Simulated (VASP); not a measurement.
Method: PBE GGA, VASP's PBE PAW potentials (set 64) (plane waves; VASP).

A VASP calculation is set up with these files.

File POSCAR:
```
Mg3Sb2
1
    2.2800000000    -3.9490760000     0.0000000000
    2.2800000000     3.9490760000     0.0000000000
    0.0000000000     0.0000000000     7.2300000000
Mg Sb
3 2
Direct
  0.0000000000   0.0000000000   0.0000000000
  0.3333330000   0.6666670000   0.6340000000
  0.6666670000   0.3333330000   0.3660000000
  0.3333330000   0.6666670000   0.2280000000
  0.6666670000   0.3333330000   0.7720000000
```

KPOINTS:
```
Automatic mesh
0
Gamma
2 2 1
0 0 0
```

**INCAR**
```
EDIFF=1E-6
LWAVE=F
ISIF=2   ! forces and stress, cell fixed
LMAXMIX=4
ENCUT=300
LASPH=T   ! aspherical one-centre terms
ISMEAR=-1   ! Fermi-Dirac
GGA=PE
ALGO=Normal   ! blocked Davidson
LCHARG=F
SIGMA=0.02
LREAL=F   ! projection in real space or not
SYSTEM=Mg3Sb2
PREC=Accurate
NELM=100   ! most electronic steps
```

POTCAR, in this order: Mg Sb (PBE.64 set). Program: vasp_std.

The run wrote:

### OSZICAR
```
       N       E                     dE             d eps       ncg     rms          rms(c)
DAV:   1     0.345311921511E+02    0.34531E+02   -0.40221E+03    48   0.652E+02
DAV:   2    -0.108524433524E+02   -0.45384E+02   -0.41477E+02    68   0.114E+02
DAV:   3    -0.140259091134E+02   -0.31735E+01   -0.31413E+01    56   0.321E+01
DAV:   4    -0.140661577636E+02   -0.40249E-01   -0.40241E-01    52   0.452E+00
DAV:   5    -0.140668400942E+02   -0.68233E-03   -0.68231E-03    56   0.628E-01    0.475E+00
DAV:   6    -0.134303423502E+02    0.63650E+00   -0.86900E-01    52   0.434E+00    0.301E+00
DAV:   7    -0.133044575516E+02    0.12588E+00   -0.61052E-01    56   0.383E+00    0.121E+00
DAV:   8    -0.133077315007E+02   -0.32739E-02   -0.32304E-02    48   0.112E+00    0.743E-02
DAV:   9    -0.133078067136E+02   -0.75213E-04   -0.63519E-04    48   0.180E-01    0.424E-02
DAV:  10    -0.133079587035E+02   -0.15199E-03   -0.23682E-04    48   0.975E-02    0.129E-02
DAV:  11    -0.133079677629E+02   -0.90594E-05   -0.19551E-05    52   0.276E-02    0.869E-03
DAV:  12    -0.133079690887E+02   -0.13259E-05   -0.28755E-06    48   0.109E-02    0.287E-03
DAV:  13    -0.133079700816E+02   -0.99284E-06   -0.13252E-06    40   0.660E-03
   1 F= -.13307970E+02 E0= -.13307928E+02  d E =-.841516E-04
```

### OUTCAR
```
------------------------ aborting loop because EDIFF is reached ----------------------------------------
  FORCE on cell =-STRESS in cart. coord.  units (eV):
  Direction    XX          YY          ZZ          XY          YZ          ZX
  --------------------------------------------------------------------------------------
  Total        3.1082758      3.1082761     -1.6681086     -0.0000000      0.0000000      0.0000000
  in kB       38.2500055     38.2500086    -20.5275104     -0.0000000      0.0000000      0.0000000
  external PRESSURE =      18.6575012 kB  Pullay stress =       0.0000000 kB
  volume of cell :      130.20
      direct lattice vectors                 reciprocal lattice vectors
     2.280000000 -3.949076000  0.000000000     0.219298246 -0.126611896  0.000000000
     2.280000000  3.949076000  0.000000000     0.219298246  0.126611896  0.000000000
     0.000000000  0.000000000  7.230000000     0.000000000  0.000000000  0.138312586
 POSITION                                       TOTAL-FORCE (eV/Angst)
 -----------------------------------------------------------------------------------
      0.00000      0.00000      0.00000        -0.000000     -0.000000      0.000000
      2.28000      1.31636      4.58382        -0.000000     -0.000000     -0.002458
      2.28000     -1.31636      2.64618        -0.000000     -0.000000      0.002458
      2.28000      1.31636      1.64844        -0.000000     -0.000000      0.132920
      2.28000     -1.31636      5.58156         0.000000      0.000000     -0.132920
 -----------------------------------------------------------------------------------
    total drift:                               -0.000000     -0.000000      0.000000
  FREE ENERGIE OF THE ION-ELECTRON SYSTEM (eV)
  ---------------------------------------------------
  free  energy   TOTEN  =       -13.3079700816 eV

  energy  without entropy=      -13.3078859300  energy(sigma->0) =      -13.30792801
```
(Selected blocks of OUTCAR.)

The structure is a typed Mg3Sb2 crystal (P-3m1). The cell was not relaxed at this level. The k-mesh is coarse (spacing up to 0.87 per Å, 2π included), so the numbers may not be converged in it. The run is one of a series of settings (KPOINTS 2×2×1 Γ-centred mesh against the base run), some of them coarse on purpose.
